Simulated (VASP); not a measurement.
A convergence study with VASP on CoAl (CsCl type): one setting is varied, all else stays as given below, so the limit is that of these other settings. The cell's lengths are 1 % over those of the tabulated start and one atom is moved, so it is off equilibrium.

```
CELL_PARAMETERS angstrom
      2.88860     0.00000     0.00000
      0.00000     2.88860     0.00000
      0.00000     0.00000     2.88860
ATOMIC_POSITIONS crystal
  Al 0.50000 0.50000 0.50000
  Co 0.02098 0.00000 0.00000
```

The numbers are results of PBE GGA, VASP's PBE PAW potentials (set 64) (plane waves; VASP 6.6.1), not measurements. The tightest run used: 1000 eV cut-off, 14×14×14 Γ-centred mesh, first-order Methfessel-Paxton smearing of 0.10 eV, potentials Al Co.

Task: The settings run are ENCUT = 150; ENCUT = 250; ENCUT = 350; ENCUT = 450; ENCUT = 550; ENCUT = 600; ENCUT = 650; ENCUT = 700; ENCUT = 750; ENCUT = 800; ENCUT = 850; ENCUT = 1000. From which on does the energy per atom stay within 0.005 eV/atom of the tightest run?

Result: From ENCUT = 350 on: it is off by 0.0013 there and by no more than 0.005 in any finer run, while ENCUT = 250 is off by 0.0128.
```tsv
setting	E (eV/atom)	pressure (GPa)	largest force (eV/Å)	plane waves	difference judged (eV/atom)
ENCUT = 150	-3.6171	-293.57	0.413	110	2.3625
ENCUT = 250	-5.9667	-10.74	0.381	228	0.0128
ENCUT = 350	-5.9809	-6.44	0.384	370	0.0013
ENCUT = 450	-5.9794	-6.25	0.382	552	0.0001
ENCUT = 550	-5.9795	-6.18	0.382	739	0.0001
ENCUT = 600	-5.9794	-6.20	0.382	840	0.0001
ENCUT = 650	-5.9794	-6.19	0.382	928	0.0001
ENCUT = 700	-5.9795	-6.17	0.382	1064	0.0000
ENCUT = 750	-5.9795	-6.16	0.382	1145	0.0000
ENCUT = 800	-5.9795	-6.16	0.382	1261	0.0000
ENCUT = 850	-5.9795	-6.16	0.382	1376	0.0000
ENCUT = 1000	-5.9795	-6.16	0.382	1761	0.0000
```

Left out are rungs that failed or repeat a setting and relaxations that didn't move; long series are thinned to 24 rows.

The compound is CoAl in the CsCl type structure. The cell was not relaxed at this level, it is distorted from the ideal structure. The run is not spin-polarised, so no magnetic state was tried.
